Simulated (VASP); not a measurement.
Level of theory: PBE GGA, VASP's PBE PAW potentials (set 64) (plane waves; VASP 6.6.1).

The input files of a VASP run:

**POSCAR**
```
CdI2
1
    2.1200000000    -3.6719480000     0.0000000000
    2.1200000000     3.6719480000     0.0000000000
    0.0000000000     0.0000000000     6.8600000000
Cd I
1 2
Direct
  0.0000000000   0.0000000000   0.0000000000
  0.3333330000   0.6666670000   0.2490000000
  0.6666670000   0.3333330000   0.7510000000
```

**KPOINTS**
```
Automatic
0
G
 6 6 3
```

INCAR:
```
! general
SYSTEM =CdI2
PREC   =Accurate
ENCUT  =400   ! plane-wave cut-off (eV)
LREAL  =.FALSE.   ! projection in real space or not
LASPH  =.TRUE.

! electronic loop
EDIFF  =1E-6   ! SCF stop (eV)
NELM   =100   ! most electronic steps
ALGO   =Damped
LMAXMIX=4

! smearing
ISMEAR =0   ! Gaussian
SIGMA  =0.05   ! width (eV)

! functional
GGA    =PE

! ions
ISIF   =2   ! forces and stress, cell fixed

! output
LWAVE  =.FALSE.
LCHARG =.FALSE.
```

POTCAR, in this order: Cd I (PBE.64 set). Program: vasp_std.

Output of the run:

### OSZICAR
```
       N       E                     dE             d eps       ncg     rms           ort
DAV:   1     0.249501641873E+03    0.24950E+03   -0.93837E+03   289   0.109E+03
DAV:   2     0.528063021503E+02   -0.19670E+03   -0.19264E+03   289   0.350E+02
DAV:   3     0.794284326501E+01   -0.44863E+02   -0.43788E+02   289   0.148E+02
DAV:   4    -0.194187557869E+01   -0.98847E+01   -0.94437E+01   289   0.690E+01
DAV:   5    -0.467284261477E+01   -0.27310E+01   -0.27144E+01   289   0.301E+01
SDA:   6    -0.410923277837E+01    0.56361E+00   -0.14424E+01   289   0.361E+01   0.000E+00
DMP:   7    -0.497965162425E+01   -0.87042E+00   -0.48439E+00   289   0.930E+00   0.736E+00
DMP:   8    -0.530031672349E+01   -0.32067E+00   -0.21982E+00   289   0.409E+00   0.367E+00
DMP:   9    -0.542002874707E+01   -0.11971E+00   -0.42385E-01   289   0.956E-01   0.270E-01
DMP:  10    -0.544733945116E+01   -0.27311E-01   -0.33448E-01   289   0.759E-01   0.203E-01
DMP:  11    -0.546856785829E+01   -0.21228E-01   -0.95463E-02   289   0.166E-01   0.190E-01
DMP:  12    -0.547435083080E+01   -0.57830E-02   -0.48767E-02   289   0.106E-01   0.419E-02
DMP:  13    -0.547744553321E+01   -0.30947E-02   -0.13904E-02   289   0.226E-02   0.320E-02
DMP:  14    -0.547815598183E+01   -0.71045E-03   -0.53350E-03   289   0.130E-02   0.877E-04
DMP:  15    -0.547849896434E+01   -0.34298E-03   -0.21717E-03   289   0.402E-03   0.370E-03
DMP:  16    -0.547861223015E+01   -0.11327E-03   -0.62766E-04   289   0.153E-03   0.995E-05
DMP:  17    -0.547865220680E+01   -0.39977E-04   -0.35212E-04   289   0.723E-04   0.411E-04
DMP:  18    -0.547867106625E+01   -0.18859E-04   -0.85447E-05   289   0.178E-04   0.920E-05
DMP:  19    -0.547867592204E+01   -0.48558E-05   -0.58935E-05   289   0.133E-04   0.377E-05
DMP:  20    -0.547868013215E+01   -0.42101E-05   -0.22337E-05   289   0.362E-05   0.514E-05
DMP:  21    -0.547868168490E+01   -0.15527E-05   -0.88821E-06   289   0.173E-05   0.129E-05
DMP:  22    -0.547868228193E+01   -0.59703E-06   -0.34668E-06   289   0.560E-06   0.803E-06
   1 F= -.54786823E+01 E0= -.54786823E+01  d E =-.187284E-15
```

### OUTCAR
```
------------------------ aborting loop because EDIFF is reached ----------------------------------------
  FORCE on cell =-STRESS in cart. coord.  units (eV):
  Direction    XX          YY          ZZ          XY          YZ          ZX
  --------------------------------------------------------------------------------------
  Total        1.2525963      1.2525965      1.2475565      0.0000000     -0.0000000      0.0000000
  in kB       18.7903654     18.7903683     18.7147622      0.0000000     -0.0000000      0.0000000
  external PRESSURE =      18.7651653 kB  Pullay stress =       0.0000000 kB
  volume of cell :      106.80
      direct lattice vectors                 reciprocal lattice vectors
     2.120000000 -3.671948000  0.000000000     0.235849057 -0.136167506  0.000000000
     2.120000000  3.671948000  0.000000000     0.235849057  0.136167506  0.000000000
     0.000000000  0.000000000  6.860000000     0.000000000  0.000000000  0.145772595
  FREE ENERGIE OF THE ION-ELECTRON SYSTEM (eV)
  ---------------------------------------------------
  free  energy   TOTEN  =        -5.4786822819 eV

  energy  without entropy=       -5.4786822819  energy(sigma->0) =       -5.47868228
```
(Selected blocks of OUTCAR.)

File OUTCAR:
```
 val. band max:        2.0115017066   @ k =   0.1667   0.0000   0.0000

 cond. band min:       4.4317185965   @ k =   0.5000   0.0000   0.3333


 Fermi energy:         2.2842962771

 k-point     1 :       0.0000    0.0000    0.0000
  band No.  band energies     occupation
      1     -10.0973      2.00000
      2      -9.3814      2.00000
      3      -5.5575      2.00000
      4      -5.5575      2.00000
      5      -5.4391      2.00000
      6      -5.3546      2.00000
      7      -5.3546      2.00000
      8      -1.7153      2.00000
      9       1.7325      2.00000
     10       1.7325      2.00000
     11       1.8843      2.00000
     12       1.8843      2.00000
     13       1.9058      2.00000
     14       4.5321      0.00000
     15       6.4979      0.00000
     16       8.3707      0.00000
     17       8.5642      0.00000

 k-point     2 :       0.1667    0.0000    0.0000
  band No.  band energies     occupation
      1      -9.9627      2.00000
      2      -9.3636      2.00000
      3      -5.5383      2.00000
      4      -5.4934      2.00000
      5      -5.4099      2.00000
      6      -5.3595      2.00000
      7      -5.3496      2.00000
      8      -1.5914      2.00000
      9       0.5639      2.00000
     10       1.1813      2.00000
     11       1.2746      2.00000
     12       1.9322      2.00000
     13       2.0115      2.00000
     14       5.3384      0.00000
     15       7.1561      0.00000
     16       7.8816      0.00000
     17       9.0749      0.00000

 k-point     3 :       0.3333    0.0000    0.0000
  band No.  band energies     occupation
      1      -9.6518      2.00000
      2      -9.3417      2.00000
      3      -5.5189      2.00000
      4      -5.4391      2.00000
      5      -5.3581      2.00000
      6      -5.3178      2.00000
      7      -5.2773      2.00000
      8      -1.5514      2.00000
      9      -0.4840      2.00000
     10       0.1491      2.00000
     11       0.7311      2.00000
...
```

The all-band solver leaves the empty bands unoptimised. Unless said otherwise, spin-orbit coupling is left out, though it shifts the bands of the heavy elements here.

The compound is CdI2 in the 1T layered structure. The cell was not relaxed at this level. The run is one of a series of settings (ALGO = Damped against the base run), some of them coarse on purpose.
